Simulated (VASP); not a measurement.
These are LDA (Ceperley-Alder, Perdew-Zunger), VASP's LDA PAW potentials (set 64) (plane waves; VASP) values and carry that method's errors.

VASP input:

### POSCAR
```
C
1
    1.2235686551    -2.1192825917     0.0000000000
    1.2235686551     2.1192825917     0.0000000000
    0.0000000000     0.0000000000     6.6185441645
C
4
Direct
  0.0000000000   0.0000000000   0.2500000000
  0.0000000000   0.0000000000   0.7500000000
  0.3333330000   0.6666670000   0.2500000000
  0.6666670000   0.3333330000   0.7500000000
```

**INCAR**
```
! general
SYSTEM = C
PREC   = Accurate
ENCUT  = 520
LREAL  = .FALSE.
LASPH  = .TRUE.

! electronic loop
EDIFF  = 1E-7
NELM   = 100
ALGO   = Normal

! smearing
ISMEAR = 0
SIGMA  = 0.05

! ions
IBRION = 2
NSW    = 30
ISIF   = 4
EDIFFG = -0.01

! output
LWAVE  = .FALSE.
LCHARG = .FALSE.
```

KPOINTS:
```
Automatic mesh
0
Gamma
10 10 4
0 0 0
```

POTCAR, in this order: C (LDA.64 set). Program: vasp_std.

The run wrote:

OSZICAR:
```
       N       E                     dE             d eps       ncg     rms          rms(c)
DAV:   1     0.428412465873E+02    0.42841E+02   -0.84407E+03  1008   0.124E+03
DAV:   2    -0.395725805929E+02   -0.82414E+02   -0.76194E+02  1448   0.232E+02
DAV:   3    -0.432743026226E+02   -0.37017E+01   -0.36763E+01  1316   0.487E+01
DAV:   4    -0.433197894145E+02   -0.45487E-01   -0.45433E-01  1252   0.644E+00
DAV:   5    -0.433207671080E+02   -0.97769E-03   -0.97739E-03  1272   0.913E-01    0.941E+00
DAV:   6    -0.411276284160E+02    0.21931E+01   -0.22660E+00  1196   0.104E+01    0.536E+00
DAV:   7    -0.404522078755E+02    0.67542E+00   -0.23015E+00  1172   0.106E+01    0.141E+00
DAV:   8    -0.404538162105E+02   -0.16083E-02   -0.80512E-02  1160   0.198E+00    0.155E-01
DAV:   9    -0.404532079954E+02    0.60822E-03   -0.19855E-03  1284   0.358E-01    0.695E-02
DAV:  10    -0.404531963744E+02    0.11621E-04   -0.14555E-04  1268   0.929E-02    0.313E-02
DAV:  11    -0.404531949245E+02    0.14499E-05   -0.38678E-06  1248   0.174E-02    0.194E-03
DAV:  12    -0.404531948902E+02    0.34370E-07   -0.36543E-07  1276   0.456E-03
   1 F= -.40453195E+02 E0= -.40453195E+02  d E =-.404532E+02
```

File OUTCAR:
```
------------------------ aborting loop because EDIFF is reached ----------------------------------------
  FORCE on cell =-STRESS in cart. coord.  units (eV):
  Direction    XX          YY          ZZ          XY          YZ          ZX
  --------------------------------------------------------------------------------------
  Total       -0.0032785     -0.0032785      0.0444781      0.0000000      0.0000000      0.0000000
  in kB       -0.1530309     -0.1530308      2.0760966      0.0000000      0.0000000      0.0000000
  external PRESSURE =       0.5900117 kB  Pullay stress =       0.0000000 kB
  volume of cell :       34.32
      direct lattice vectors                 reciprocal lattice vectors
     1.223568655 -2.119282592  0.000000000     0.408640739 -0.235928895  0.000000000
     1.223568655  2.119282592  0.000000000     0.408640739  0.235928895  0.000000000
     0.000000000  0.000000000  6.618544165     0.000000000  0.000000000  0.151090629
 POSITION                                       TOTAL-FORCE (eV/Angst)
 -----------------------------------------------------------------------------------
      0.00000      0.00000      1.65464         0.000000      0.000000     -0.000000
      0.00000      0.00000      4.96391        -0.000000     -0.000000      0.000000
      1.22357      0.70643      1.65464         0.000000      0.000000     -0.000000
      1.22357     -0.70643      4.96391        -0.000000     -0.000000      0.000000
 -----------------------------------------------------------------------------------
    total drift:                               -0.000000     -0.000000      0.000000
  FREE ENERGIE OF THE ION-ELECTRON SYSTEM (eV)
  ---------------------------------------------------
  free  energy   TOTEN  =       -40.4531948902 eV

  energy  without entropy=      -40.4531948902  energy(sigma->0) =      -40.45319489

 reached required accuracy - stopping structural energy minimisation
```
(Selected blocks of OUTCAR.)

**OUTCAR**
```
 val. band max:        4.3201049378   @ k =   0.3000   0.3000   0.0000

 cond. band min:       5.4932799446   @ k =   0.3000   0.3000   0.0000


 Fermi energy:         4.6290606022

 k-point     1 :       0.0000    0.0000    0.0000
  band No.  band energies     occupation
      1     -14.8110      2.00000
      2     -14.4584      2.00000
      3      -3.9816      2.00000
      4      -1.7931      2.00000
      5       1.8143      2.00000
      6       1.8144      2.00000
      7       1.8350      2.00000
      8       1.8350      2.00000
      9       8.7350      0.00000
     10      13.2314      0.00000
     11      13.2660      0.00000
     12      13.2912      0.00000

 k-point     2 :       0.1000   -0.0000    0.0000
  band No.  band energies     occupation
      1     -14.5706      2.00000
      2     -14.2230      2.00000
      3      -3.6857      2.00000
      4      -1.5178      2.00000
      5       0.8993      2.00000
      6       0.9435      2.00000
      7       1.3235      2.00000
      8       1.3585      2.00000
      9       9.0247      0.00000
     10      13.2955      0.00000
     11      13.4064      0.00000
     12      14.2460      0.00000

 k-point     3 :       0.2000   -0.0000    0.0000
  band No.  band energies     occupation
      1     -13.8528      2.00000
      2     -13.5206      2.00000
      3      -2.8070      2.00000
      4      -1.2855      2.00000
      5      -1.1965      2.00000
      6      -0.7064      2.00000
      7       0.2807      2.00000
      8       0.3304      2.00000
      9       9.8972      0.00000
     10      13.1393      0.00000
     11      13.2459      0.00000
     12      13.3917      0.00000

 k-point     4 :       0.3000    0.0000    0.0000
  band No.  band energies     occupation
      1     -12.6701      2.00000
      2     -12.3632      2.00000
      3      -3.9216      2.00000
      4      -3.7833      2.00000
      5      -1.3813      2.00000
      6      -0.7293      2.00000
...
```

The compound is C in the graphite structure. It was relaxed first. The gap between the band edges in the log is an artefact of the 10×10×4 mesh, which misses the K point (1/3, 1/3, 0), where the bands of graphite meet: graphite is a semimetal.
